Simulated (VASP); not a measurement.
**SnH2: band edges, masses and strain**

The runs below take SnH2 at its given cell and follow the band edges through several levels. The cell is generated by rule, not measured, and may not be a known phase.

Calculated with VASP 6.6.1; LDA; plane waves and PAW (Sn_d, H), in the first sound run; inputs show where later runs differ.

This is a report of a sequence of runs, with most program output left out.

The structure was built from a prototype and need not be the compound's stable phase.

**1. Set-up**

The structure is trigonal, space group P-3m1 (No. 164). The conventional cell has a = 3.323 Å, b = 3.323 Å, c = 5.614 Å, α = 90.00°, β = 90.00°, γ = 120.00°. Nearest to Sn lie 6 H at 2.35 Å. H has 3 Sn at 2.35 Å nearest. Farther neighbours are not listed.

Coordinates:

```xyz
3
Lattice="3.3234 0.0000 0.0000 -1.6617 2.8781 0.0000 0.0000 0.0000 5.6136" Properties=species:S:1:pos:R:3 pbc="T T T"
Sn    0.0000    0.0000    0.0000
H     0.0000    1.9188    1.3568
H     1.6617    0.9594    4.2568
```

**2. Relaxation of the atoms**

The cell is kept as given; the atoms are relaxed first, so that no residual force shifts the band edges.

The input, INCAR:

```
SYSTEM = SnH2
PREC = Accurate
ENCUT = 400
EDIFF = 1E-06
NELM = 100
ISMEAR = 0
SIGMA = 0.02
LREAL = .FALSE.
ALGO = Normal
GGA = CA
NBANDS = 14
LORBIT = 11
LWAVE = .FALSE.
LCHARG = .FALSE.
KPAR = 4
IBRION = 2
NSW = 40
ISIF = 2
EDIFFG = -0.005
```

The input, POSCAR:

```
SnH2
1.0
    3.3234005750      0.0000000000      0.0000000000
   -1.6617002870      2.8781493250      0.0000000000
    0.0000000000      0.0000000000      5.6135500000
Sn H
1 2
Direct
    0.0000000000      0.0000000000      0.0000000000
    0.3333333330      0.6666666670      0.2416960000
    0.6666666670      0.3333333330      0.7583040000
```

The input, KPOINTS:

```
Automatic mesh
0
Gamma
10 10 6
0 0 0
```

PAW data sets: Sn_d and H (LDA family, release 64).

The run is started by

```bash
mpirun -np 4 vasp_std
```

The job ended after 1.8 min (4 MPI ranks of AMD EPYC 7R43, shared host; peak memory 0.54 GiB; 6.9 min of CPU time).

The run keeps the 12 symmetry operations of its start, so it cannot find a distortion of lower symmetry.

The steps of the relaxation:

| step | energy less that of the first step (eV) | largest force (eV/Å) |
| --- | --- | --- |
| 1 | 0.0000 | 0.8731 |
| 2 | -0.0735 | 0.8542 |
| 3 | -0.2885 | 0.7669 |
| 4 | -0.5271 | 0.1243 |
| 5 | -0.5327 | 0.0102 |
| 6 | -0.5326 | 0.0192 |
| 7 | -0.5326 | 0.0189 |
| 8 | -0.5326 | 0.0184 |
| 9 | -0.5326 | 0.0183 |
| 10 | -0.5326 | 0.0183 |
| 11 | -0.5326 | 0.0183 |
| 12 | -0.5326 | 0.0182 |
| 13 | -0.5326 | 0.0181 |
| 14 | -0.5326 | 0.0178 |
| 15 | -0.5326 | 0.0172 |
| 16 | -0.5326 | 0.0160 |
| 17 | -0.5327 | 0.0136 |
| 18 | -0.5327 | 0.0084 |
| 19 | -0.5327 | 0.0027 |

The atoms that moved most (Å):

| atom | dx | dy | dz | length |
| --- | --- | --- | --- | --- |
| H3 | 0.000 | 0.000 | 0.468 | 0.468 |
| H2 | 0.000 | 0.000 | -0.468 | 0.468 |

The relaxed structure:

```xyz
3
Lattice="3.3234 0.0000 0.0000 -1.6617 2.8781 0.0000 0.0000 0.0000 5.6136" Properties=species:S:1:pos:R:3 pbc="T T T"
Sn    0.0000    0.0000    0.0000
H     0.0000    1.9188    0.8890
H     1.6617    0.9594    4.7246
```

This step gave:

* electronic steps: 70
* electrons: 16
* bands: 14
* irreducible k points: 72
* symmetry operations: 12
* free energy (TOTEN): -9.635 eV
* energy at zero smearing: -9.634 eV
* Fermi energy: 3.011 eV
* pressure: 2.942 GPa
* metallic: yes

The relaxation ends 178 meV an atom lower, with a largest force of 0.0027 eV/Å.

**3. Bands on a dense mesh**

A dense even mesh and a path are solved together, since either alone can miss a band edge.

Edit INCAR of step 2 so:

```diff
@@ -10,3 +10,3 @@
 GGA = CA
-NBANDS = 14
+NBANDS = 21
 LORBIT = 11
@@ -15,5 +15,2 @@
 KPAR = 4
-IBRION = 2
-NSW = 40
 ISIF = 2
-EDIFFG = -0.005
```

The input, POSCAR:

```
SnH2
1.0
    3.3234005750      0.0000000000      0.0000000000
   -1.6617002870      2.8781493250      0.0000000000
    0.0000000000      0.0000000000      5.6135500000
Sn H
1 2
Direct
    0.0000000000      0.0000000000      0.0000000000
    0.3333333330      0.6666666670      0.1583595229
    0.6666666670      0.3333333330      0.8416404771
```

The input, KPOINTS:

```
Automatic mesh
0
Gamma
14 14 8
0 0 0
```

The input, KPOINTS_OPT:

```
Line mode
24
Line-mode
Reciprocal
  0.00000000   0.00000000   0.00000000 GAMMA
  0.50000000   0.00000000   0.00000000 M

  0.50000000   0.00000000   0.00000000 M
  0.33333333   0.33333333   0.00000000 K

  0.33333333   0.33333333   0.00000000 K
  0.00000000   0.00000000   0.00000000 GAMMA

  0.00000000   0.00000000   0.00000000 GAMMA
  0.00000000   0.00000000   0.50000000 A

  0.00000000   0.00000000   0.50000000 A
  0.50000000   0.00000000   0.50000000 L

  0.50000000   0.00000000   0.50000000 L
  0.33333333   0.33333333   0.50000000 H

  0.33333333   0.33333333   0.50000000 H
  0.00000000   0.00000000   0.50000000 A

  0.50000000   0.00000000   0.50000000 L
  0.50000000   0.00000000   0.00000000 M

  0.33333333   0.33333333   0.00000000 K
  0.33333333   0.33333333   0.50000000 H
```

The run is started by

```bash
mpirun -np 4 vasp_std
```

Elapsed: 1.9 min, on 4 MPI ranks; peak memory 1.1 GiB.

This step gave:

* electronic steps: 13
* bands: 21
* irreducible k points: 168
* free energy (TOTEN): -9.615 eV
* energy at zero smearing: -9.615 eV
* Fermi energy: 3.055 eV
* pressure: 3.136 GPa

The electronic bands at the labelled points (eV, zero at the Fermi level; # counts the bands kept):

| point | #1 | #2 | #3 | #4 | #5 | #6 | #7 |
| --- | --- | --- | --- | --- | --- | --- | --- |
| Γ | -11.97 | -5.48 | 1.34 | 4.52 | 5.63 | 6.19 | 6.19 |
| 0.48 of the way | -10.92 | -4.67 | -0.43 | 2.27 | 3.00 | 3.95 | 7.17 |
| M | -7.40 | -7.33 | -1.35 | 0.09 | 2.52 | 5.43 | 5.78 |
| 0.48 of the way | -7.02 | -7.00 | -2.77 | 0.47 | 1.93 | 4.91 | 6.29 |
| K | -5.86 | -5.86 | -5.83 | 1.40 | 2.45 | 2.45 | 7.24 |
| 0.48 of the way | -10.30 | -4.33 | -1.39 | 0.47 | 2.90 | 5.45 | 5.51 |
| Γ | -11.97 | -5.48 | 1.34 | 4.52 | 5.63 | 6.19 | 6.19 |
| 0.48 of the way | -11.95 | -5.65 | 2.01 | 4.53 | 5.70 | 6.20 | 6.20 |
| A | -11.93 | -5.82 | 3.01 | 4.55 | 6.22 | 6.22 | 6.26 |
| 0.52 of the way | -10.68 | -4.84 | -1.00 | 2.26 | 3.77 | 5.33 | 6.33 |
| L | -7.37 | -7.29 | -1.55 | -0.39 | 2.55 | 4.90 | 6.44 |
| 0.48 of the way | -6.99 | -6.96 | -2.81 | -0.02 | 1.54 | 4.63 | 7.52 |
| H | -5.83 | -5.83 | -5.79 | 0.90 | 1.97 | 1.97 | 9.83 |
| 0.48 of the way | -10.26 | -4.57 | -1.35 | 0.18 | 4.76 | 5.10 | 6.11 |
| A | -11.93 | -5.82 | 3.01 | 4.55 | 6.22 | 6.22 | 6.26 |
| jump to L | -7.37 | -7.29 | -1.55 | -0.39 | 2.55 | 4.90 | 6.44 |
| 0.48 of the way | -7.38 | -7.31 | -1.46 | -0.18 | 2.54 | 5.00 | 6.42 |
| M | -7.40 | -7.33 | -1.35 | 0.09 | 2.52 | 5.43 | 5.78 |
| jump to K | -5.86 | -5.86 | -5.83 | 1.40 | 2.45 | 2.45 | 7.24 |
| 0.52 of the way | -5.84 | -5.84 | -5.81 | 1.11 | 2.17 | 2.17 | 8.25 |
| H | -5.83 | -5.83 | -5.79 | 0.90 | 1.97 | 1.97 | 9.83 |

Of the projections kept (Sn, H), the largest for each band there; the rest of the weight can lie on other orbitals:

| point | #1 | #2 | #3 | #4 | #5 | #6 | #7 |
| --- | --- | --- | --- | --- | --- | --- | --- |
| Γ | Sn 0.81 | H 0.52 | Sn 0.87 | H 0.64 | H 0.58 | Sn 0.98 | Sn 0.98 |
| M | Sn 0.59 | Sn 0.88 | H 0.56 | Sn 0.91 | Sn 0.96 | Sn 0.74 | Sn 0.92 |
| K | Sn 0.55 | Sn 0.55 | Sn 0.99 | Sn 0.98 | Sn 0.61 | Sn 0.61 | Sn 0.81 |
| Γ | Sn 0.81 | H 0.52 | Sn 0.87 | H 0.64 | H 0.58 | Sn 0.98 | Sn 0.98 |
| A | Sn 0.81 | H 0.51 | H 0.98 | Sn 0.53 | Sn 0.98 | Sn 0.98 | Sn 0.81 |
| L | Sn 0.59 | Sn 0.88 | H 0.56 | Sn 0.92 | Sn 0.96 | Sn 0.82 | Sn 0.54 |

At 3.1 GPa the cell is away from the equilibrium volume of this level: left free, it would expand.

**4. Bands with spin-orbit coupling**

This step: LDA, spin-orbit coupling; plane waves and PAW (Sn_d, H); invented cell (VASP 6.6.1).

Spin-orbit coupling can split and shift the band edges, more so for heavy elements, so the bands are solved again with spinors.

Edit INCAR of step 3 so:

```diff
@@ -10,3 +10,8 @@
 GGA = CA
-NBANDS = 21
+LNONCOLLINEAR = .TRUE.
+MAGMOM = 0 0 0 0 0 0 0 0 0
+NBANDS = 28
+GGA_COMPAT = .FALSE.
+LASPH = .TRUE.
+LSORBIT = .TRUE.
 LORBIT = 11
```

POSCAR is that of step 3.

The input, KPOINTS:

```
Automatic mesh
0
Gamma
10 10 6
0 0 0
```

Edit KPOINTS_OPT of step 3 so:

```diff
@@ -1,3 +1,3 @@
 Line mode
-24
+16
 Line-mode
```

The run is started by

```bash
mpirun -np 4 vasp_ncl
```

Run time: 3 min. Hardware: 4 MPI ranks; peak memory 1.3 GiB.

LASPH is switched on together with spin-orbit coupling, so the change from the scalar run holds both.

This step gave:

```
electronic steps        : 14
bands                   : 28
irreducible k points    : 72
free energy (TOTEN)     : -9.685 eV
energy at zero smearing : -9.685 eV
Fermi energy            : 2.999 eV
pressure                : 2.911 GPa
```

The spin moment in the PAW sphere vanishes on all atoms.

On-site spin-orbit energy by atom:

| atom | on-site spin-orbit energy (eV) |
| --- | --- |
| Sn1 | -0.102 |
| H2 | 0.000 |
| H3 | 0.000 |

The electronic bands at the labelled points (eV, zero at the Fermi level; # counts the bands kept):

| point | #5 | #6 | #7 | #8 | #9 | #10 | #11 | #12 |
| --- | --- | --- | --- | --- | --- | --- | --- | --- |
| Γ | 1.39 | 1.39 | 4.54 | 4.54 | 5.68 | 5.68 | 5.90 | 5.90 |
| 0.47 of the way | -0.25 | -0.25 | 2.29 | 2.29 | 3.09 | 3.09 | 4.06 | 4.06 |
| M | -1.30 | -1.30 | 0.12 | 0.12 | 2.57 | 2.57 | 5.48 | 5.48 |
| 0.47 of the way | -2.66 | -2.66 | 0.48 | 0.48 | 1.99 | 1.99 | 5.01 | 5.01 |
| K | -5.73 | -5.73 | 1.42 | 1.42 | 2.46 | 2.46 | 2.56 | 2.56 |
| 0.47 of the way | -1.49 | -1.49 | 0.44 | 0.44 | 3.01 | 3.01 | 5.35 | 5.35 |
| Γ | 1.39 | 1.39 | 4.54 | 4.54 | 5.68 | 5.68 | 5.90 | 5.90 |
| 0.47 of the way | 2.03 | 2.03 | 4.56 | 4.56 | 5.70 | 5.70 | 5.95 | 5.95 |
| A | 3.06 | 3.06 | 4.61 | 4.61 | 5.75 | 5.75 | 6.47 | 6.47 |
| 0.47 of the way | -0.31 | -0.31 | 2.55 | 2.55 | 4.07 | 4.07 | 5.38 | 5.38 |
| L | -1.49 | -1.49 | -0.35 | -0.35 | 2.60 | 2.60 | 4.95 | 4.95 |
| 0.47 of the way | -2.70 | -2.70 | 0.00 | 0.00 | 1.61 | 1.61 | 4.75 | 4.75 |
| H | -5.71 | -5.71 | 0.93 | 0.93 | 1.98 | 1.98 | 2.08 | 2.08 |
| 0.47 of the way | -1.45 | -1.45 | 0.15 | 0.15 | 4.70 | 4.70 | 5.11 | 5.11 |
| A | 3.06 | 3.06 | 4.61 | 4.61 | 5.75 | 5.75 | 6.47 | 6.47 |
| jump to L | -1.49 | -1.49 | -0.35 | -0.35 | 2.60 | 2.60 | 4.95 | 4.95 |
| 0.53 of the way | -1.39 | -1.39 | -0.10 | -0.10 | 2.58 | 2.58 | 5.08 | 5.08 |
| M | -1.30 | -1.30 | 0.12 | 0.12 | 2.57 | 2.57 | 5.48 | 5.48 |
| jump to K | -5.73 | -5.73 | 1.42 | 1.42 | 2.46 | 2.46 | 2.56 | 2.56 |
| 0.53 of the way | -5.72 | -5.72 | 1.13 | 1.13 | 2.17 | 2.17 | 2.28 | 2.28 |
| H | -5.71 | -5.71 | 0.93 | 0.93 | 1.98 | 1.98 | 2.08 | 2.08 |

Of the projections kept (Sn, H), the largest for each band there; the rest of the weight can lie on other orbitals:

| point | #5 | #6 | #7 | #8 | #9 | #10 | #11 | #12 |
| --- | --- | --- | --- | --- | --- | --- | --- | --- |
| Γ | Sn 0.87 | Sn 0.87 | H 0.61 | H 0.61 | H 0.58 | H 0.58 | Sn 0.98 | Sn 0.98 |
| M | H 0.56 | H 0.56 | Sn 0.91 | Sn 0.91 | Sn 0.96 | Sn 0.96 | Sn 0.74 | Sn 0.74 |
| K | Sn 0.54 | Sn 0.54 | Sn 0.97 | Sn 0.97 | Sn 0.62 | Sn 0.62 | Sn 0.62 | Sn 0.62 |
| Γ | Sn 0.87 | Sn 0.87 | H 0.61 | H 0.61 | H 0.58 | H 0.58 | Sn 0.98 | Sn 0.98 |
| A | H 0.98 | H 0.98 | Sn 0.53 | Sn 0.53 | Sn 0.96 | Sn 0.96 | Sn 0.88 | Sn 0.88 |
| L | H 0.56 | H 0.56 | Sn 0.92 | Sn 0.92 | Sn 0.96 | Sn 0.96 | Sn 0.82 | Sn 0.82 |

**5. Orbitals for bands with HSE06**

This step: PBE; plane waves and PAW (Sn_d, H); invented cell (VASP 6.6.1).

The hybrid starts from PBE orbitals, which saves many expensive cycles.

The input, INCAR:

```
SYSTEM = SnH2
PREC = Accurate
ENCUT = 400
EDIFF = 1E-05
NELM = 100
ISMEAR = 0
SIGMA = 0.02
LREAL = .FALSE.
ALGO = Normal
GGA = PE
NBANDS = 14
LORBIT = 11
LWAVE = .TRUE.
LCHARG = .FALSE.
KPAR = 4
```

POSCAR is that of step 4.

The input, KPOINTS:

```
Automatic mesh
0
Gamma
6 6 4
0 0 0
```

The run is started by

```bash
mpirun -np 4 vasp_std
```

Run time: 8.8 s. Hardware: 4 MPI ranks; peak memory 0.5 GiB; 32 s of CPU time.

The k-mesh is coarse for a metal. The PAW data sets were made with LDA, a small mismatch for this functional.

Numbers from this step:

| Property | Result |
| --- | --- |
| electronic steps | 12 |
| bands | 14 |
| irreducible k points | 24 |
| free energy (TOTEN) | -9.051 eV |
| energy at zero smearing | -9.050 eV |
| Fermi energy | 3.345 eV |
| pressure | 5.904 GPa |

Force by atom:

| atom | x (eV/Å) | y (eV/Å) | z (eV/Å) | size |
| --- | --- | --- | --- | --- |
| Sn1 | 0.000 | 0.000 | 0.000 | 0.000 |
| H2 | 0.000 | 0.000 | 0.207 | 0.207 |
| H3 | 0.000 | 0.000 | -0.207 | 0.207 |

**6. Bands with HSE06**

This step: HSE06; plane waves and PAW (Sn_d, H); invented cell (VASP 6.6.1).

A quarter of screened exact exchange corrects much of the semilocal gap error; its cost forces a coarser mesh.

The input, INCAR:

```
SYSTEM = SnH2
PREC = Accurate
ENCUT = 400
EDIFF = 1E-06
NELM = 100
ISMEAR = 0
SIGMA = 0.02
LREAL = .FALSE.
ALGO = Normal
LHFCALC = .TRUE.
AEXX = 0.25
GGA = PE
HFSCREEN = 0.2
LASPH = .TRUE.
NBANDS = 14
PRECFOCK = Fast
LORBIT = 11
LWAVE = .FALSE.
LCHARG = .FALSE.
KPAR = 4
ISIF = 2
```

POSCAR is that of step 5.

KPOINTS is that of step 5.

Edit KPOINTS_OPT of step 4 so:

```diff
@@ -1,3 +1,3 @@
 Line mode
-16
+8
 Line-mode
```

The WAVECAR or CHGCAR of an earlier step is read.

The run is started by

```bash
mpirun -np 4 vasp_std
```

The job ended after 24 min (4 MPI ranks; peak memory 1 GiB).

Numbers from this step:

| Property | Result |
| --- | --- |
| electronic steps | 8 |
| free energy (TOTEN) | -10.54 eV |
| energy at zero smearing | -10.54 eV |
| Fermi energy | 3.410 eV |
| pressure | 5.262 GPa |

Electronic bands along the path, in eV, zero at the Fermi level; # counts the bands kept:

| point | #1 | #2 | #3 | #4 | #5 | #6 | #7 |
| --- | --- | --- | --- | --- | --- | --- | --- |
| Γ | -13.54 | -6.54 | 1.70 | 4.99 | 6.12 | 6.91 | 6.91 |
| 0.43 of the way | -12.62 | -5.80 | 0.21 | 2.49 | 3.50 | 4.71 | 7.92 |
| M | -8.62 | -8.31 | -1.89 | 0.17 | 2.88 | 5.93 | 6.18 |
| 0.43 of the way | -8.28 | -8.01 | -3.12 | 0.51 | 2.18 | 5.59 | 6.69 |
| K | -6.93 | -6.93 | -6.46 | 1.64 | 2.66 | 2.66 | 7.75 |
| 0.57 of the way | -12.30 | -5.59 | -0.24 | 1.45 | 2.79 | 6.39 | 6.64 |
| Γ | -13.54 | -6.54 | 1.70 | 4.99 | 6.12 | 6.91 | 6.91 |
| 0.43 of the way | -13.53 | -6.68 | 2.25 | 5.00 | 6.18 | 6.93 | 6.93 |
| A | -13.50 | -6.88 | 3.36 | 5.04 | 6.89 | 6.95 | 6.95 |
| 0.43 of the way | -12.57 | -6.11 | 0.15 | 2.88 | 4.75 | 5.80 | 6.66 |
| L | -8.58 | -8.26 | -2.08 | -0.40 | 2.92 | 5.29 | 7.03 |
| 0.43 of the way | -8.25 | -7.96 | -3.17 | -0.06 | 1.81 | 5.36 | 7.74 |
| H | -6.90 | -6.90 | -6.41 | 1.05 | 2.15 | 2.15 | 10.47 |
| 0.43 of the way | -11.28 | -5.41 | -2.24 | -0.09 | 4.87 | 5.23 | 6.85 |
| A | -13.50 | -6.88 | 3.36 | 5.04 | 6.89 | 6.95 | 6.95 |
| jump to L | -8.58 | -8.26 | -2.08 | -0.40 | 2.92 | 5.29 | 7.03 |
| 0.43 of the way | -8.60 | -8.28 | -2.01 | -0.19 | 2.90 | 5.38 | 7.02 |
| M | -8.62 | -8.31 | -1.89 | 0.17 | 2.88 | 5.93 | 6.18 |
| jump to K | -6.93 | -6.93 | -6.46 | 1.64 | 2.66 | 2.66 | 7.75 |
| 0.43 of the way | -6.92 | -6.92 | -6.44 | 1.40 | 2.44 | 2.44 | 8.48 |
| H | -6.90 | -6.90 | -6.41 | 1.05 | 2.15 | 2.15 | 10.47 |

Of the projections kept (Sn, H), the largest for each band there; the rest of the weight can lie on other orbitals:

| point | #1 | #2 | #3 | #4 | #5 | #6 | #7 |
| --- | --- | --- | --- | --- | --- | --- | --- |
| Γ | Sn 0.80 | H 0.54 | Sn 0.87 | H 0.62 | H 0.55 | Sn 0.98 | Sn 0.98 |
| M | Sn 0.57 | Sn 0.86 | H 0.52 | Sn 0.91 | Sn 0.96 | Sn 0.75 | Sn 0.92 |
| K | Sn 0.53 | Sn 0.53 | Sn 0.99 | Sn 0.98 | Sn 0.64 | Sn 0.64 | Sn 0.81 |
| Γ | Sn 0.80 | H 0.54 | Sn 0.87 | H 0.62 | H 0.55 | Sn 0.98 | Sn 0.98 |
| A | Sn 0.80 | H 0.53 | H 0.97 | Sn 0.55 | Sn 0.82 | Sn 0.98 | Sn 0.98 |
| L | Sn 0.57 | Sn 0.86 | H 0.51 | Sn 0.92 | Sn 0.96 | Sn 0.84 | Sn 0.55 |

Force by atom:

| atom | x (eV/Å) | y (eV/Å) | z (eV/Å) | size |
| --- | --- | --- | --- | --- |
| Sn1 | 0.000 | 0.000 | 0.000 | 0.000 |
| H2 | 0.000 | 0.000 | 0.159 | 0.159 |
| H3 | 0.000 | 0.000 | -0.159 | 0.159 |

The largest force, 0.16 eV/Å, shows that the atoms would still move at this level, mesh and basis.

**7. What came out**

| Property | Result |
| --- | --- |
| gap, LDA | none |
| gap with spin-orbit coupling | none |
| gap, HSE06 without spin-orbit coupling | none |

**Reading.** At this level the bands overlap or touch. Masses were not obtained, since there is no gap at this level. The strain response was not obtained, since there is no gap at this level.

[Lines on the potential files, build, host, timing and source positions are cut from VASP's logs without a mark.]

[Logs are printed without paths, hosts, clocks, repeated set-up lines and the standing remarks that a program may print on its own settings, such as how far it seeks lower states.]

[Hosts, paths, dates, database ids (printed as entryN), source tags and the programs' standing remarks are cut or masked in the printed files.]

[In band tables of VASP the shares of atoms and orbitals are scaled to a sum of 1 inside the atoms' spheres.]
